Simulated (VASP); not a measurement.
# CaZrN2 (I4_1/amd) in VASP: notebook

One crystal, CaZrN2, is run at these levels: PBE; tasks: relaxation of cell and atoms.

Everything below comes from runs of VASP 6.6.1. Logs are shortened: lines on timing, memory, paths and dates and some standing lists are left out, and cuts for length are marked.

### Step 1. The crystal as given

It takes space group I4_1/amd (No. 141, tetragonal). Conventional cell: a = 4.710 Å, b = 4.710 Å, c = 9.598 Å, α = 90.00°, β = 90.00°, γ = 90.00°. Ca (site symmetry -4m2) is surrounded by 6 N at 2.36 to 2.59 Å. Zr (site symmetry -4m2) is surrounded by 6 N at 2.21 to 2.36 Å. N (site symmetry 2mm) has 3 Zr at 2.21 to 2.36 Å and 2 Ca at 2.36 Å as nearest neighbours.

The cell was built by a generator and needn't be a form met in nature.

### Step 2. Relaxation of cell and atoms, PBE

File INCAR:

```
SYSTEM = CaZrN2
ALGO = Normal
EDIFF = 1E-6
EDIFFG = -0.01
ENCUT = 520
GGA = PE
IBRION = 2
ISIF = 3
ISMEAR = 0
KPAR = 8
LASPH = .TRUE.
LCHARG = .FALSE.
LREAL = .FALSE.
LWAVE = .FALSE.
NELM = 120
NSW = 90
PREC = Accurate
SIGMA = 0.1
```

File KPOINTS:

```
k-points
0
G
  10 10 10
  0 0 0
```

File POSCAR:

```
CaZrN2
1.0
   -2.3550000000      2.3550000000      4.7990000000
    2.3550000000     -2.3550000000      4.7990000000
    2.3550000000      2.3550000000     -4.7990000000
Ca Zr N
2 2 4
Direct
    0.7500000000      0.2500000000      0.5000000000
    0.0000000000      0.0000000000      0.0000000000
    0.5000000000      0.5000000000      0.0000000000
    0.2500000000      0.7500000000      0.5000000000
    0.2693529900      0.2693529900      0.0000000000
    0.7306470100      0.7306470100      0.0000000000
    0.4806470100      0.9806470100      0.5000000000
    0.0193529900      0.5193529900      0.5000000000
```

Potentials or basis: VASP PAW PBE potentials, release 64 (Ca_sv, Zr_sv, N).

Run with:

```sh
> cat potpaw_PBE.64/Ca_sv/POTCAR potpaw_PBE.64/Zr_sv/POTCAR potpaw_PBE.64/N/POTCAR > POTCAR
> mpirun -np 8 vasp_std > vasp.out
```

OUTCAR:

```text
SYSTEM = CaZrN2
   EDIFF = 1E-6
   EDIFFG = -0.01
   ENCUT = 520
   GGA = PE
   IBRION = 2
   ISIF = 3
   ISMEAR = 0
   LASPH = .TRUE.
   LREAL = .FALSE.
   NELM = 120
   NSW = 90
   PREC = Accurate

 ion  position               nearest neighbor table
   1  0.750  0.250  0.500-   5 2.36   6 2.36   5 2.36   6 2.36   4 3.33   4 3.33   4 3.33   4 3.33
                             3 3.36   3 3.36   3 3.36   3 3.36
   2  0.000  0.000  0.000-   8 2.36   7 2.36   8 2.36   7 2.36   3 3.33   3 3.33   3 3.33   3 3.33
                             4 3.36   4 3.36   4 3.36   4 3.36
   3  0.500  0.500  0.000-   5 2.21   6 2.21   8 2.36   7 2.36   8 2.36   7 2.36   2 3.33   2 3.33
                             2 3.33   2 3.33   4 3.36   4 3.36   1 3.36   4 3.36   4 3.36   1 3.36
   4  0.250  0.750  0.500-   7 2.21   8 2.21   5 2.36   6 2.36   5 2.36   6 2.36   1 3.33   1 3.33
                             1 3.33   1 3.33   3 3.36   3 3.36   2 3.36   2 3.36   3 3.36   3 3.36
   5  0.269  0.269  0.000-   3 2.21   1 2.36   4 2.36   4 2.36   1 2.36
   6  0.731  0.731  0.000-   3 2.21   1 2.36   4 2.36   1 2.36   4 2.36
   7  0.481  0.981  0.500-   4 2.21   3 2.36   2 2.36   2 2.36   3 2.36
   8  0.019  0.519  0.500-   4 2.21   3 2.36   2 2.36   2 2.36   3 2.36

  LATTYP: Found a body centered tetragonal cell.
 ALAT       =     4.7100000000
 C/A-ratio  =     2.0377919321

  Lattice vectors:

 A1 = (  -2.3550000000,   2.3550000000,   4.7990000000)
 A2 = (   2.3550000000,  -2.3550000000,   4.7990000000)
 A3 = (   2.3550000000,   2.3550000000,  -4.7990000000)

Analysis of symmetry for initial positions (statically):
=====================================================================
 Subroutine PRICEL returns:
 Original cell was already a primitive cell.

 Routine SETGRP: Setting up the symmetry group for a
 body centered tetragonal supercell.

 Subroutine GETGRP returns: Found 16 space group operations
 (whereof  8 operations were pure point group operations)
 out of a pool of 16 trial point group operations.

The static configuration has the point symmetry D_2d.
 The point group associated with its full space group is D_4h.

Analysis of symmetry for dynamics (positions and initial velocities):
=====================================================================
 Subroutine PRICEL returns:
 Original cell was already a primitive cell.

 Routine SETGRP: Setting up the symmetry group for a
 body centered tetragonal supercell.

 Subroutine GETGRP returns: Found 16 space group operations
 (whereof  8 operations were pure point group operations)
 out of a pool of 16 trial point group operations.

[... 126 lines left out ...]
   EMIN   =  10.00;   EMAX   =-10.00  energy-range for DOS
   EFERMI =   0.00;   METHOD = LEGACY
   ISMEAR =     0;   SIGMA  =   0.10  broadening in eV -4-tet -1-fermi 0-gaus
   EFERMI_NEDOS =   21; number of points for ismear=-14 and -15
   IALGO  =     38    algorithm
   IMIX   =      4    mixing-type and parameters
     AMIX     =   0.40;   BMIX     =  1.00
     AMIX_MAG =   1.60;   BMIX_MAG =  1.00
  volume/ion in A,a.u.               =      13.31        89.80
  Fermi-wavevector in a.u.,A,eV,Ry     =   1.381669  2.610976 25.973642  1.909009
  Thomas-Fermi vector in A             =   2.506432
   LORBIT       =      0    0 simple, 1 ext, 2 COOP (PROOUT), +10 PAW based schemes
   GGA     = PE    functional components
   LHFCALC =     F    Hartree Fock is set to
   AEXX    =    0.0000 exact exchange contribution
   IVDW    =     0    specifies the selected vdW correction
   LEPSILON=     F    determine dielectric tensor
   LRPA    =     F    only Hartree local field effects (RPA)
 conjugate gradient relaxation of ions
 non-spin polarized calculation
 Gauss-broadening in eV      SIGMA  =   0.10
  energy-cutoff  :      520.00
  volume of cell :      106.46
 maximum number of plane-waves:      2894
 NGX is ok and might be reduce to    48
   NGX = 21   NGY = 21   NGZ = 21

--------------------------------------- Ionic step        1  -------------------------------------------

 number of electron      64.0000004 magnetization

 Free energy of the ion-electron system (eV)
  ---------------------------------------------------
  ext. energy  EPLUGINS =         0.00000000
  ---------------------------------------------------
  free energy    TOTEN  =       -65.80218885 eV

  energy without entropy =      -65.80172264  energy(sigma->0) =      -65.80195574

------------------------ aborting loop because EDIFF is reached ----------------------------------------

  FORCE on cell =-STRESS in cart. coord.  units (eV):
  Direction    XX          YY          ZZ          XY          YZ          ZX
  --------------------------------------------------------------------------------------
  -------------------------------------------------------------------------------------
  Total       -0.1000048     -0.1000048      0.0436540      0.0000000     -0.0000000      0.0000000
  in kB       -1.5050080     -1.5050080      0.6569643      0.0000000     -0.0000000      0.0000000
  external PRESSURE =      -0.7843506 kB  Pullay stress =       0.0000000 kB
[... 155 lines left out ...]
--------------------------------------- Ionic step        5  -------------------------------------------

 number of electron      64.0000005 magnetization

 Free energy of the ion-electron system (eV)
  ---------------------------------------------------
  ext. energy  EPLUGINS =         0.00000000
  ---------------------------------------------------
  free energy    TOTEN  =       -65.80238002 eV

  energy without entropy =      -65.80192501  energy(sigma->0) =      -65.80215252

 E-fermi :   6.4756     XC(G=0): -11.3932

 val. band max:        6.4732600109   @ k =   0.0000   0.0000   0.0000
 cond. band min:       6.5169733832   @ k =  -0.1000  -0.1000   0.1000
 fundamental gap:      0.0437133723
 Fermi energy:         6.4755722327

 k-point     1 :       0.0000    0.0000    0.0000
  band No.  band energies     occupation
      1     -41.9352      2.00000
      2     -41.8766      2.00000
      3     -31.7634      2.00000
      4     -31.6883      2.00000
      5     -20.1542      2.00000
      6     -20.0400      2.00000
[... 973 lines left out ...]
     37      10.6053      0.00000
     38      10.9382      0.00000

 [... further k-points ...]

------------------------ aborting loop because EDIFF is reached ----------------------------------------

  FORCE on cell =-STRESS in cart. coord.  units (eV):
  Direction    XX          YY          ZZ          XY          YZ          ZX
  --------------------------------------------------------------------------------------
  -------------------------------------------------------------------------------------
  Total        0.0015706      0.0015706     -0.0150221      0.0000000      0.0000000      0.0000000
  in kB        0.0236403      0.0236403     -0.2261071      0.0000000      0.0000000      0.0000000
  external PRESSURE =      -0.0596088 kB  Pullay stress =       0.0000000 kB
[... 23 lines left out ...]
  FREE ENERGIE OF THE ION-ELECTRON SYSTEM (eV)
  ---------------------------------------------------
  free  energy   TOTEN  =       -65.8023800210 eV

  energy  without entropy=      -65.8019250111  energy(sigma->0) =      -65.80215252

 reached required accuracy - stopping structural energy minimisation
```

OSZICAR:

```text
N       E                     dE             d eps       ncg     rms          rms(c)
DAV:   1     0.683662713691E+03    0.68366E+03   -0.33719E+04  7752   0.172E+03
DAV:   2    -0.173113980350E+02   -0.70097E+03   -0.68307E+03  9334   0.490E+02
DAV:   3    -0.767829879281E+02   -0.59472E+02   -0.58334E+02 11378   0.130E+02
[... 33 lines left out ...]
DAV:   2    -0.658024543214E+02    0.12378E-03   -0.71316E-04 10524   0.155E-01    0.550E-02
DAV:   3    -0.658023831943E+02    0.71127E-04   -0.26042E-04 10924   0.104E-01    0.274E-02
DAV:   4    -0.658023829404E+02    0.25390E-06   -0.21998E-05 10430   0.249E-02    0.133E-02
DAV:   5    -0.658023808315E+02    0.21089E-05   -0.28435E-06  6786   0.971E-03    0.374E-03
DAV:   6    -0.658023800210E+02    0.81047E-06   -0.98685E-07  4626   0.551E-03
   5 F= -.65802380E+02 E0= -.65802153E+02  d E =-.100428E-03
```

Wall time 3.2 min (8 MPI ranks of Intel Xeon Platinum 8559C (Emerald Rapids), shared host); peak memory 0.61 GiB.

What came out:

```
Free energy                            : -65.8024 eV
Relaxed volume                         : 13.31 Å³/atom
Relaxed cell                           : a = 5.844 Å, b = 5.844 Å, c = 5.844 Å, α = 132.49°, β = 132.49°, γ = 69.45°
Space group after relaxing (to 0.05 Å) : I4_1/amd (No. 141)
Energy gained by relaxing              : 0.0 meV/atom
Ionic steps                            : 5
Pressure after relaxing                : 0.0 GPa
Largest force after relaxing           : 0.008 eV/Å
Band gap on the k mesh                 : none (metal or under the smearing width)
```

Forces on the atoms (eV/Å):
```
Ca   0.000  0.000  0.000
Ca   0.000  0.000  0.000
Zr   0.000  0.000  0.000
Zr   0.000  0.000  0.000
N    0.000  0.000  0.008
N    0.000  0.000 -0.008
N    0.000  0.000 -0.008
N    0.000  0.000  0.008
```

Step by step:
| step | energy change (eV) | largest force (eV/Å) | pressure (GPa) | volume (Å³) |
| --- | --- | --- | --- | --- |
| 1 | 0.0000 | 0.0182 | -0.08 | 106.46 |
| 2 | -0.0001 | 0.0091 | 0.11 | 106.36 |
| 3 | -0.0001 | 0.0097 | 0.12 | 106.37 |
| 4 | -0.0001 | 0.0108 | 0.09 | 106.38 |
| 5 | -0.0002 | 0.0076 | -0.01 | 106.45 |

Final structure:
```xyz
8
Lattice="-2.3538 2.3538 4.8030 2.3538 -2.3538 4.8030 2.3538 2.3538 -4.8030" Properties=species:S:1:pos:R:3 pbc="T T T"
Ca    0.0000    2.3538    2.4015
Ca    0.0000    0.0000    9.6061
Zr    0.0000    0.0000    4.8030
Zr    2.3538    0.0000    2.4015
N     0.0000    0.0000    2.5890
N     2.3538    2.3538    2.2141
N     2.3538    0.0000    4.6156
N     2.3538    0.0000    0.1875
```

Levels at points of the mesh, in eV from the Fermi level:
```csv
k point,band 28,band 29,band 30,band 31,band 32,band 33,band 34,band 35,band 36,band 37
"(0.00, 0.00, 0.00)",-0.45,-0.45,-0.10,-0.10,-0.05,0.00,2.38,2.86,2.86,3.72
"(0.50, 0.00, 0.00)",-1.96,-1.68,-1.37,-0.91,-0.79,2.35,2.47,3.51,3.73,3.81
"(0.50, 0.50, 0.00)",-2.42,-1.95,-1.95,-1.24,-1.24,3.81,3.81,3.88,3.88,4.52
"(0.50, 0.50, 0.50)",-0.63,-0.59,-0.59,-0.58,-0.58,1.00,1.00,1.55,1.55,4.44
```

### Step 3. Relaxation of cell and atoms, PBE

INCAR: that of step 2 with these lines changed.

```diff
@@ -2,4 +2,4 @@
 ALGO = Normal
-EDIFF = 1E-6
-EDIFFG = -0.01
+EDIFF = 1E-7
+EDIFFG = -0.005
 ENCUT = 520
@@ -15,3 +15,4 @@
 NELM = 120
-NSW = 90
+NSW = 60
+POTIM = 0.3
 PREC = Accurate
```

KPOINTS is that of step 2.

File POSCAR:

```
CaZrN2                                  
1.0
   -2.3538306956      2.3538306956      4.8030496519
    2.3538306956     -2.3538306956      4.8030496519
    2.3538306956      2.3538306956     -4.8030496519
  Ca              Zr              N             
     2     2     4
Direct
     0.7500000000000000    0.2500000000000000    0.5000000000000000
     1.0000000000000000    1.0000000000000000    0.0000000000000000
     0.5000000000000000    0.5000000000000000    0.0000000000000000
     0.2500000000000000    0.7500000000000000    0.5000000000000000
     0.2695157617582532    0.2695157617582532    0.0000000000000000
     0.7304842382417468    0.7304842382417468    1.0000000000000000
     0.4804842382417468    0.9804842382417468    0.5000000000000000
     0.0195157617582532    0.5195157617582532    0.5000000000000000
```

Potentials or basis: VASP PAW PBE potentials, release 64 (Ca_sv, Zr_sv, N).

Run with:

```sh
> cat potpaw_PBE.64/Ca_sv/POTCAR potpaw_PBE.64/Zr_sv/POTCAR potpaw_PBE.64/N/POTCAR > POTCAR
> mpirun -np 8 vasp_std > vasp.out
```

It took 2 min on 8 MPI ranks of Intel Xeon Platinum 8559C (Emerald Rapids), shared host; peak memory 0.6 GiB.

The run converged. Its results:

```yaml
Free_energy: -65.8024 eV
Relaxed_volume: 13.30 Å³/atom
Relaxed_cell: a = 5.843 Å, b = 5.843 Å, c = 5.843 Å, α = 132.49°, β = 132.49°, γ = 69.45°
Space_group_after_relaxing_to_0.05_Å: I4_1/amd (No. 141)
Energy_gained_by_relaxing: 0.0 meV/atom
Ionic_steps: 2
Pressure_after_relaxing: 0.0 GPa
Largest_force_after_relaxing: 0.003 eV/Å
Band_gap_on_the_k_mesh: none (metal or under the smearing width)
```

Forces on the atoms (eV/Å):
```
Ca   0.000  0.000  0.000
Ca   0.000  0.000  0.000
Zr   0.000  0.000  0.000
Zr   0.000  0.000  0.000
N    0.000  0.000  0.003
N    0.000  0.000 -0.003
N    0.000  0.000 -0.003
N    0.000  0.000  0.003
```

Final structure:
```yaml
crystal:
  lattice:
    - [-2.35381, 2.35381, 4.80261]
    - [2.35381, -2.35381, 4.80261]
    - [2.35381, 2.35381, -4.80261]
  atoms:
    - { symbol: Ca, position: [0.75000, 0.25000, 0.50000] }
    - { symbol: Ca, position: [0.00000, 0.00000, 0.00000] }
    - { symbol: Zr, position: [0.50000, 0.50000, 0.00000] }
    - { symbol: Zr, position: [0.25000, 0.75000, 0.50000] }
    - { symbol: N, position: [0.26954, 0.26954, 0.00000] }
    - { symbol: N, position: [0.73046, 0.73046, 0.00000] }
    - { symbol: N, position: [0.48046, 0.98046, 0.50000] }
    - { symbol: N, position: [0.01954, 0.51954, 0.50000] }
```

Levels at points of the mesh, in eV from the Fermi level:
| k point | band 29 | band 30 | band 31 | band 32 | band 33 | band 34 | band 35 | band 36 |
| --- | --- | --- | --- | --- | --- | --- | --- | --- |
| (0.00, 0.00, 0.00) | -0.45 | -0.10 | -0.10 | -0.05 | 0.00 | 2.38 | 2.86 | 2.86 |
| (0.50, 0.00, 0.00) | -1.68 | -1.37 | -0.91 | -0.79 | 2.35 | 2.47 | 3.51 | 3.73 |
| (0.50, 0.50, 0.00) | -1.95 | -1.95 | -1.23 | -1.23 | 3.81 | 3.81 | 3.88 | 3.88 |
| (0.50, 0.50, 0.50) | -0.59 | -0.59 | -0.58 | -0.58 | 1.00 | 1.00 | 1.55 | 1.55 |
